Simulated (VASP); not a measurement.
OSZICAR of a VASP run on EuO (rock salt):

### OSZICAR
```
       N       E                     dE             d eps       ncg     rms          rms(c)
DAV:   1     0.701309477785E+02    0.70131E+02   -0.63420E+03   646   0.126E+03
DAV:   2    -0.352937564983E+02   -0.10542E+03   -0.99178E+02   930   0.332E+02
DAV:   3    -0.445800727631E+02   -0.92863E+01   -0.89822E+01   991   0.104E+02
DAV:   4    -0.447140705363E+02   -0.13400E+00   -0.13364E+00  1032   0.112E+01
DAV:   5    -0.447154661330E+02   -0.13956E-02   -0.13950E-02   972   0.946E-01    0.187E+01
DAV:   6    -0.400909312475E+02    0.46245E+01   -0.80790E+00   997   0.288E+01    0.159E+01
DAV:   7    -0.400237106716E+02    0.67221E-01   -0.37106E-01   830   0.745E+00    0.957E+00
DAV:   8    -0.410018259310E+02   -0.97812E+00   -0.56340E-01   903   0.100E+01    0.104E+00
DAV:   9    -0.401885289512E+02    0.81330E+00   -0.26493E-01   886   0.763E+00    0.459E-01
DAV:  10    -0.402827251193E+02   -0.94196E-01   -0.93084E-02   986   0.349E+00    0.698E-01
DAV:  11    -0.402294967627E+02    0.53228E-01   -0.48650E-02   930   0.259E+00    0.346E-01
DAV:  12    -0.402265800414E+02    0.29167E-02   -0.57692E-03   704   0.103E+00    0.728E-02
DAV:  13    -0.402269664007E+02   -0.38636E-03   -0.23967E-03   930   0.485E-01    0.123E-01
DAV:  14    -0.402274231226E+02   -0.45672E-03   -0.10716E-04   892   0.123E-01    0.961E-02
DAV:  15    -0.402277540450E+02   -0.33092E-03   -0.29213E-04   883   0.159E-01    0.204E-02
DAV:  16    -0.402278309098E+02   -0.76865E-04   -0.64517E-05   941   0.996E-02    0.499E-03
DAV:  17    -0.402278296848E+02    0.12250E-05   -0.53115E-07   500   0.970E-03    0.492E-03
DAV:  18    -0.402278317448E+02   -0.20601E-05   -0.18446E-07   394   0.806E-03    0.675E-03
DAV:  19    -0.402278335416E+02   -0.17968E-05   -0.25863E-06   672   0.165E-02    0.162E-03
DAV:  20    -0.402278332263E+02    0.31535E-06   -0.25096E-07   370   0.633E-03
   1 F= -.40227833E+02 E0= -.40227833E+02  d E =-.402278E+02
       N       E                     dE             d eps       ncg     rms          rms(c)
DAV:   1    -0.402281833723E+02   -0.34983E-03   -0.68016E-03   854   0.909E-01    0.207E-01
DAV:   2    -0.402279276992E+02    0.25567E-03   -0.16592E-03   869   0.331E-01    0.374E-02
DAV:   3    -0.402278920932E+02    0.35606E-04   -0.12135E-04   962   0.133E-01    0.345E-02
DAV:   4    -0.402279032754E+02   -0.11182E-04   -0.33985E-05   988   0.102E-01    0.189E-02
DAV:   5    -0.402278668225E+02    0.36453E-04   -0.18408E-05   918   0.560E-02    0.645E-03
DAV:   6    -0.402278999314E+02   -0.33109E-04   -0.95285E-06   911   0.430E-02    0.396E-03
DAV:   7    -0.402278940324E+02    0.58990E-05   -0.11555E-06   478   0.153E-02    0.161E-03
DAV:   8    -0.402278937546E+02    0.27775E-06   -0.11712E-07   319   0.741E-03
   2 F= -.40227894E+02 E0= -.40227894E+02  d E =-.605283E-04
       N       E                     dE             d eps       ncg     rms          rms(c)
DAV:   1    -0.402279042065E+02   -0.10174E-04   -0.98569E-05   862   0.109E-01    0.252E-02
DAV:   2    -0.402278934148E+02    0.10792E-04   -0.23913E-05   748   0.397E-02    0.467E-03
DAV:   3    -0.402278941783E+02   -0.76346E-06   -0.12478E-06   319   0.160E-02
   3 F= -.40227894E+02 E0= -.40227894E+02  d E =-.609520E-04
```

### Question
Which electronic solver shows in the log?

### Answer
It is blocked Davidson (ALGO = Normal, or the opening steps of other solvers). The INCAR had ALGO = Normal.

### Question
Can the final energy be trusted as converged?

### Answer
The calculation finished and met its thresholds. It stopped with EDIFF = 1E-6, NELM = 100, NSW = 60 and EDIFFG = -0.01 after 3 ionic steps (r2SCAN meta-GGA, plane waves, VASP's PBE PAW potentials (set 64)). The 4f electrons are frozen in the core of the lanthanide potential, so 4f levels, which can set the real gap, and their magnetism are missing.

The compound is EuO in the rock salt structure. This run relaxes it. Symmetry was kept, so distortions that lower it aren't found. The start is the result of an earlier pass.
